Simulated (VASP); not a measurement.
The cell holds one Ba (bcc) (211) slab, with vacuum along c, ions free to move until forces fall under 0.03 eV/Å, no reconstruction beyond this cell, dipole correction on.

Data:

```
CELL_PARAMETERS angstrom
      4.24002     0.00000     0.00000
      0.00000     6.92393     0.00000
      0.00000     0.00000    24.62319
ATOMIC_POSITIONS crystal
  Ba 0.29130 0.50000 0.34163
  Ba 0.72565 0.00000 0.42126
  Ba 0.00000 0.50000 0.50000
  Ba 0.27435 0.00000 0.57874
  Ba 0.70870 0.50000 0.65837
```

Level of theory: PBEsol GGA, VASP's PBE PAW potentials (set 64) (plane waves; VASP). Numerical set-up: 400 eV cut-off, 7×4×1 Γ-centred mesh, first-order Methfessel-Paxton smearing of 0.10 eV, potentials Ba_sv.

Slab and bulk use different k-meshes, so the surface energy is good to a few per cent at best. Unless said otherwise, spin-orbit coupling is left out, though it shifts the bands of the heavy elements here.

Q: Predict its surface energy, work function, band gap (on the k-mesh).

A: 
```json
{
 "surface_energy": "0.44 J/m²",
 "work_function": "2.39 eV",
 "band gap (on the k-mesh)": "none (metal, semimetal or under 0.01 eV)"
}
```

The cell is a thin slab with vacuum, built from Ba (bcc): (211) face.
